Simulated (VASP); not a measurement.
# Si3P2Au3 in VASP: a series of runs

Runs on Si3P2Au3. Level: PBE. Tasks: single point.

All numbers are computed with VASP 6.6.1; they aren't measurements. Logs are shortened: lines on timing, memory, paths and dates and some standing lists are left out, and cuts for length are marked.

## 1. The cell of the first run

The cell holds a disordered packing, 16 atoms: a = 6.597 Å, b = 6.450 Å, c = 6.270 Å, α = 89.24°, β = 90.72°, γ = 88.74°.

## 2. Single point, PBE

Contents of INCAR:

```
PREC = Accurate
ENCUT = 400
EDIFF = 1E-6
ISMEAR = -1
SIGMA = 0.1689
LREAL = F
LASPH = T
NELM = 120
ALGO = Normal
ISIF = 2
LWAVE = F
LCHARG = F
GGA = PE
ISYM = 0
NBANDS = 69
GGA_COMPAT = F
```

Contents of KPOINTS:

```
Automatic mesh
0
Gamma
  1 1 1
  0.25 0.25 0.25
```

Contents of POSCAR:

```
Si3P2Au3
1.0
    6.5961230000      0.0721060000     -0.0405740000
    0.0721060000      6.4495460000      0.0426070000
   -0.0405740000      0.0426070000      6.2700080000
Si Au P
6 6 4
Direct
    0.9516472417     -0.0071833271      0.2348375305
    0.1675743532      0.3106137737      0.3236102475
    0.2143645043      0.5114053550      0.7066602112
   -0.1124650974      0.9241519891      0.8585125405
    0.8590799954      0.4784047317      0.7622656815
    0.2017961009      0.1221282643      0.8009583331
    0.3046654631      0.8190209067      0.5649724008
    0.5049082336     -0.0158279341      0.2039119452
    0.7208894489      0.0817878261      0.5786185017
    0.6252687201      0.6102496741      0.2390459064
    0.7131780439      0.2338177564      1.0253059028
    0.9788273680      0.6268854790      0.3895824745
    0.3509369020      0.3327188706      0.0431310073
    0.6356661535      0.7329800539      0.7829249081
    0.4437166944      0.3027866897      0.5740530999
    0.2433645911      0.7298839994      0.1144770640
```

Potentials or basis: VASP PAW PBE potentials, release 64 (Si, Au, P).

Command:

```console
$ cat potpaw_PBE.64/Si/POTCAR potpaw_PBE.64/Au/POTCAR potpaw_PBE.64/P/POTCAR > POTCAR
$ mpirun -np 1 vasp_std > vasp.out
```

OUTCAR:

```text
PREC = Accurate
   ENCUT = 400
   EDIFF = 1E-6
   ISMEAR = -1
   LREAL = F
   LASPH = T
   NELM = 120
   ISIF = 2
   GGA = PE
   ISYM = 0

 ion  position               nearest neighbor table
   1  0.952  0.993  0.235-   4 2.44  11 2.53  12 2.54   2 2.58  16 2.66   9 2.71   8 2.95   7 3.27
                            10 3.31
   2  0.168  0.311  0.324-  13 2.15  15 2.39  12 2.41   1 2.58   3 2.76  16 3.04   8 3.13
   3  0.214  0.511  0.707-  15 2.18   7 2.26   5 2.39  13 2.54   6 2.58  12 2.60   2 2.76  16 2.94

   4  0.888  0.924  0.859-  14 2.14   9 2.28   1 2.44   6 2.49  11 2.53   5 2.96   8 3.37
   5  0.859  0.478  0.762-  14 2.19   3 2.39  11 2.48  12 2.65   4 2.96   9 2.98
   6  0.202  0.122  0.801-  13 2.28  15 2.45   4 2.49   7 2.55   3 2.58   8 3.30
   7  0.305  0.819  0.565-   3 2.26   6 2.55  14 2.61  12 2.73   8 2.84  16 2.92  10 3.24   9 3.26
                             1 3.27  15 3.27
   8  0.505  0.984  0.204-  11 2.41  16 2.47  10 2.53  13 2.63   9 2.82   7 2.84   1 2.95   2 3.13
                            15 3.14  14 3.23   6 3.30   4 3.37
   9  0.721  0.082  0.579-   4 2.28  15 2.29  14 2.65   1 2.71   8 2.82   5 2.98  11 2.98   7 3.26
                            12 3.58  11 3.59
  10  0.625  0.610  0.239-  12 2.51   8 2.53  16 2.72  11 2.84  13 2.85  14 2.96  15 3.14   7 3.24
                             1 3.31
  11  0.713  0.234  0.025-   8 2.41  13 2.46   5 2.48   4 2.53   1 2.53  10 2.84   9 2.98   9 3.59

  12  0.979  0.627  0.390-   2 2.41  10 2.51   1 2.54  16 2.56   3 2.60   5 2.65   7 2.73   9 3.58

  13  0.351  0.333  0.043-   2 2.15   6 2.28  11 2.46   3 2.54   8 2.63  16 2.69  10 2.85
  14  0.636  0.733  0.783-   4 2.14   5 2.19   7 2.61   9 2.65  10 2.96   8 3.23
  15  0.444  0.303  0.574-   3 2.18   9 2.29   2 2.39   6 2.45  10 3.14   8 3.14   7 3.27
  16  0.243  0.730  0.114-   8 2.47  12 2.56   1 2.66  13 2.69  10 2.72   7 2.92   3 2.94   2 3.04

IMPORTANT INFORMATION: All symmetrisations will be switched off!
NOSYMM: (Re-)initialisation of all symmetry stuff for point group C_1.

----------------------------------------------------------------------------------------

                                     Primitive cell

  volume of cell :     266.6832

  direct lattice vectors                    reciprocal lattice vectors
     6.596123000  0.072106000 -0.040574000     0.151628917 -0.001701772  0.000992774
     0.072106000  6.449546000  0.042607000    -0.001701772  0.155075733 -0.001064809
    -0.040574000  0.042607000  6.270008000     0.000992774 -0.001064809  0.159503090

  length of vectors
     6.596641885  6.450089785  6.270284039     0.151641716  0.155088726  0.159509733

  position of ions in fractional coordinates (direct lattice)
     0.951647242  0.992816673  0.234837531
     0.167574353  0.310613774  0.323610247
     0.214364504  0.511405355  0.706660211
     0.887534903  0.924151989  0.858512541
     0.859079995  0.478404732  0.762265681
     0.201796101  0.122128264  0.800958333
[... 8 lines left out ...]
     0.443716694  0.302786690  0.574053100
     0.243364591  0.729883999  0.114477064

  ion indices of the primitive-cell ions
   primitive index   ion index
                 1           1
                 2           2
                 3           3
                 4           4
                 5           5
                 6           6
[... 8 lines left out ...]
                15          15
                16          16

----------------------------------------------------------------------------------------

 KPOINTS: Automatic mesh

Automatic generation of k-mesh.
 Grid dimensions read from file:
 generate k-points for:    1    1    1

 Generating k-lattice:

  Cartesian coordinates                     Fractional coordinates (reciprocal lattice)
     0.151628917 -0.001701772  0.000992774     1.000000000  0.000000000 -0.000000000
    -0.001701772  0.155075733 -0.001064809     0.000000000  1.000000000  0.000000000
     0.000992774 -0.001064809  0.159503090     0.000000000 -0.000000000  1.000000000

  Length of vectors
     0.151641716  0.155088726  0.159509733

  Shift w.r.t. Gamma in fractional coordinates (k-lattice)
     0.250000000  0.250000000  0.250000000

 Subroutine IBZKPT returns following result:
 ===========================================

 Found      1 irreducible k-points:

 Following reciprocal coordinates:
            Coordinates               Weight
  0.250000  0.250000  0.250000      2.000000
   k-points           NKPTS =      1   k-points in BZ     NKDIM =      1   number of bands    NBANDS=     69
   number of dos      NEDOS =    301   number of ions     NIONS =     16
   total plane-waves  NPLWV =  84672
   dimension x,y,z NGX =    48 NGY =   42 NGZ =   42
   dimension x,y,z NGXF=    96 NGYF=   84 NGZF=   84
   ions per type =               6   6   4
   NGX,Y,Z   is equivalent  to a cutoff of  12.10, 10.83, 11.14 a.u.
   NGXF,Y,Z  is equivalent  to a cutoff of  24.19, 21.65, 22.27 a.u.
 SYSTEM =  unknown system
   PREC   = accura    normal or accurate (medium, high low for compatibility)
   ISTART =      0    job   : 0-new  1-cont  2-samecut
   ICHARG =      2    charge: 1-file 2-atom 10-const
   ISPIN  =      1    spin polarized calculation?
   LNONCOLLINEAR =      F non collinear calculations
   LSORBIT =      F    spin-orbit coupling
   LASPH  =      T    aspherical Exc in radial PAW
   ENCUT  =  400.0 eV  29.40 Ry    5.42 a.u.  10.76 10.52 10.23*2*pi/ulx,y,z
   NELM   =    120;   NELMIN=  2; NELMDL= -5     # of ELM steps
   EDIFF  = 0.1E-05   stopping-criterion for ELM
   LREAL  =      F    real-space projection
   EDIFFG = 0.1E-04   stopping-criterion for IOM
   NSW    =      0    number of steps for IOM
   IBRION =     -1    ionic relax: 0-MD 1-quasi-New 2-CG
   NFREE  =      0    steps in history (QN), initial steepest desc. (CG)
   ISIF   =      2    stress and relaxation
   ISYM   =      0    0-nonsym 1-usesym 2-fastsym
   POTIM  = 0.5000    time-step for ionic-motion
   TEBEG  =    0.0;   TEEND  =   0.0 temperature during run
   PSTRESS=    0.0 pullay stress
   NELECT =     110.0000    total number of electrons
   NUPDOWN=      -1.0000    fix difference up-down
   EMIN   =  10.00;   EMAX   =-10.00  energy-range for DOS
   EFERMI =   0.00;   METHOD = LEGACY
   ISMEAR =    -1;   SIGMA  =   0.17  broadening in eV -4-tet -1-fermi 0-gaus
   EFERMI_NEDOS =   21; number of points for ismear=-14 and -15
   IALGO  =     38    algorithm
   IMIX   =      4    mixing-type and parameters
     AMIX     =   0.40;   BMIX     =  1.00
     AMIX_MAG =   1.60;   BMIX_MAG =  1.00
  volume/ion in A,a.u.               =      16.67       112.48
  Fermi-wavevector in a.u.,A,eV,Ry     =   1.218635  2.302887 20.205638  1.485072
  Thomas-Fermi vector in A             =   2.353915
   LORBIT       =      0    0 simple, 1 ext, 2 COOP (PROOUT), +10 PAW based schemes
   GGA     = PE    functional components
   LHFCALC =     F    Hartree Fock is set to
   AEXX    =    0.0000 exact exchange contribution
   IVDW    =     0    specifies the selected vdW correction
   LEPSILON=     F    determine dielectric tensor
   LRPA    =     F    only Hartree local field effects (RPA)
 non-spin polarized calculation
  energy-cutoff  :      400.00
  volume of cell :      266.68
 maximum number of plane-waves:      4843
 NGX is ok and might be reduce to    42
   NGX = 21   NGY = 21   NGZ = 21

 number of electron     110.0000005 magnetization

 Free energy of the ion-electron system (eV)
  ---------------------------------------------------
  ext. energy  EPLUGINS =         0.00000000
  ---------------------------------------------------
  free energy    TOTEN  =       -67.05308652 eV

  energy without entropy =      -66.56472839  energy(sigma->0) =      -66.80890746

 E-fermi :   8.7889     XC(G=0): -11.3272

 val. band max:        8.5894081436   @ k =   0.2500   0.2500   0.2500
 cond. band min:       8.9499691968   @ k =   0.2500   0.2500   0.2500
 fundamental gap:      0.3605610533
 Fermi energy:         8.7888751413

 k-point     1 :       0.2500    0.2500    0.2500
  band No.  band energies     occupation
      1      -4.9963      2.00000
      2      -3.8746      2.00000
      3      -3.4556      2.00000
      4      -2.5602      2.00000
      5      -1.5650      2.00000
      6      -0.7941      2.00000
[... 59 lines left out ...]
     66      12.1754      0.00000
     67      12.4896      0.00000
 [bands above 67 left out]

------------------------ aborting loop because EDIFF is reached ----------------------------------------

  FORCE on cell =-STRESS in cart. coord.  units (eV):
  Direction    XX          YY          ZZ          XY          YZ          ZX
  --------------------------------------------------------------------------------------
  -------------------------------------------------------------------------------------
  Total       28.4584224     25.9376712     20.3399690     -0.3440116    -11.2637040     -6.2695186
  in kB      170.9722766    155.8281284    122.1982986     -2.0667503    -67.6699885    -37.6659623
  external PRESSURE =     149.6662345 kB  Pullay stress =       0.0000000 kB

 VOLUME and BASIS-vectors are now :
 -----------------------------------------------------------------------------
  energy-cutoff  :      400.00
  volume of cell :      266.68
      direct lattice vectors                 reciprocal lattice vectors
     6.596123000  0.072106000 -0.040574000     0.151628917 -0.001701772  0.000992774
     0.072106000  6.449546000  0.042607000    -0.001701772  0.155075733 -0.001064809
    -0.040574000  0.042607000  6.270008000     0.000992774 -0.001064809  0.159503090

 POSITION                                       TOTAL-FORCE (eV/Angst)
 -----------------------------------------------------------------------------------
      6.33924      6.48184      1.47612         0.529883      0.878673      0.795845
      1.11461      2.02919      2.03547        -0.693161     -1.270127      1.072362
      1.42218      3.34390      4.44386        -1.053784     -0.859090      2.188976
      5.88609      6.06094      5.38624         2.471124      0.491603      1.099330
      5.67017      3.17992      4.76494         0.274242     -1.127939     -0.120056
      1.30738      0.83635      5.01903        -0.590985     -0.349847     -0.153244
[... 8 lines left out ...]
      2.92535      2.00929      3.59422        -1.419966      0.273923     -1.283717
      1.65325      4.72985      0.73900         0.478239      0.157089     -0.658339
 -----------------------------------------------------------------------------------
    total drift:                                0.000364     -0.000549      0.000872

  FREE ENERGIE OF THE ION-ELECTRON SYSTEM (eV)
  ---------------------------------------------------
  free  energy   TOTEN  =       -67.0530865217 eV

  energy  without entropy=      -66.5647283945  energy(sigma->0) =      -66.80890746
```

Run time: 32 s. Hardware: 1 thread of Intel Xeon Platinum 8488C (Sapphire Rapids), shared host; peak memory 0.26 GiB.

What came out:

```yaml
Free_energy: -67.0531 eV
Pressure: 15.0 GPa
Largest_force: 3.814 eV/Å
```

Forces on the atoms (eV/Å):
```
Si   0.530  0.879  0.796
Si  -0.693 -1.270  1.072
Si  -1.054 -0.859  2.189
Si   2.471  0.492  1.099
Si   0.274 -1.128 -0.120
Si  -0.591 -0.350 -0.153
Au   1.454  1.303 -0.063
Au  -2.449 -1.292  0.935
Au   0.966  0.494 -1.522
Au  -1.592 -1.579 -0.686
Au   1.982  2.924 -1.439
Au   0.722 -0.242  0.302
P    0.809  1.114 -0.827
P   -1.887 -0.916  0.360
P   -1.420  0.274 -1.284
P    0.478  0.157 -0.658
```

Levels at points of the mesh, in eV from the Fermi level:
| k point | band 53 | band 54 | band 55 | band 56 | band 57 | band 58 |
| --- | --- | --- | --- | --- | --- | --- |
| (0.25, 0.25, 0.25) | -0.93 | -0.50 | -0.20 | 0.16 | 0.76 | 1.12 |

Caveat: the k points lie up to 1.00 Å⁻¹ apart; the atoms stand as in a frame of molecular dynamics; spin-orbit coupling is left out, which moves the levels of the heavy elements.

## 3. Single point, PBE

Contents of INCAR:

```
PREC = Accurate
ENCUT = 400
EDIFF = 1E-6
ISMEAR = -1
SIGMA = 0.1689
LREAL = False
LASPH = True
NELM = 120
ALGO = Normal
ISIF = 2
LWAVE = False
LCHARG = False
GGA = PE
NBANDS = 69
ISYM = 0
GGA_COMPAT = False
```

KPOINTS is that of step 2.

Contents of POSCAR:

```
Si3P2Au3
1.0
    6.5961230000      0.0721060000     -0.0405740000
    0.0721060000      6.4495460000      0.0426070000
   -0.0405740000      0.0426070000      6.2700080000
Si Au P
6 6 4
Direct
    0.9859377140     -0.0457253997      0.2487395006
    0.0585137011      0.2983752518      0.3308822350
    0.1127547700      0.4899371090      0.8160579957
   -0.0472410154      1.0265081649      0.8464743282
    0.7622238346      0.4842516672      0.7294971488
    0.2707867635      0.1334164715      0.8386879931
    0.2904272819      0.8718484463      0.5544579767
    0.4848523712     -0.0216688635      0.2263376132
    0.7652415055      0.1007306662      0.5420806604
    0.6030936767      0.5874402552      0.2648010746
    0.7016892099      0.2617417818      1.0284539200
    0.9696126642      0.6067937953      0.4189596570
    0.3474422567      0.3614069564      0.1033289999
    0.6881025442      0.8211291389      0.8141508310
    0.3207957883      0.3757365102      0.5560539895
    0.2446880483      0.8274962914      0.0050256456
```

Potentials or basis: VASP PAW PBE potentials, release 64 (Si, Au, P).

Command:

```console
$ cat potpaw_PBE.64/Si/POTCAR potpaw_PBE.64/Au/POTCAR potpaw_PBE.64/P/POTCAR > POTCAR
$ mpirun -np 1 vasp_std > vasp.out
```

It took 40 s on 1 thread of Intel Xeon Platinum 8488C (Sapphire Rapids), shared host; peak memory 0.26 GiB.

It converged, with:

* Free energy: -66.9647 eV
* Pressure: 15.0 GPa
* Largest force: 3.850 eV/Å

Forces in eV/Å, atoms in the order of the input:
```
Si  -0.016 -0.242  0.189
Si   1.517 -3.063 -1.397
Si   1.576  0.708  1.053
Si  -0.370  0.093  1.807
Si  -0.172  0.212 -0.167
Si   1.455  1.494 -0.673
Au  -0.069 -1.179  1.357
Au   1.703  1.155 -0.139
Au  -1.011  0.184 -1.418
Au  -1.044  0.246  0.121
Au   0.840 -0.248 -0.518
Au  -0.895  3.744  0.055
P   -1.341  0.192 -0.921
P   -1.523 -0.856  0.675
P    0.421 -0.235  1.085
P   -1.072 -2.205 -1.109
```

Stress tensor (GPa, compression positive):
```
12.80 -0.97 -6.82
-0.97 17.13 -2.79
-6.82 -2.79 15.07
```

Levels at points of the mesh, in eV from the Fermi level:
| k point | band 51 | band 52 | band 53 | band 54 | band 55 | band 56 | band 57 | band 58 | band 59 | band 60 |
| --- | --- | --- | --- | --- | --- | --- | --- | --- | --- | --- |
| (0.25, 0.25, 0.25) | -1.66 | -1.24 | -0.81 | -0.54 | -0.32 | 0.30 | 0.58 | 1.06 | 1.28 | 1.61 |

Caveat: the k points lie up to 1.00 Å⁻¹ apart; the atoms stand as in a frame of molecular dynamics; spin-orbit coupling is left out, which moves the levels of the heavy elements.
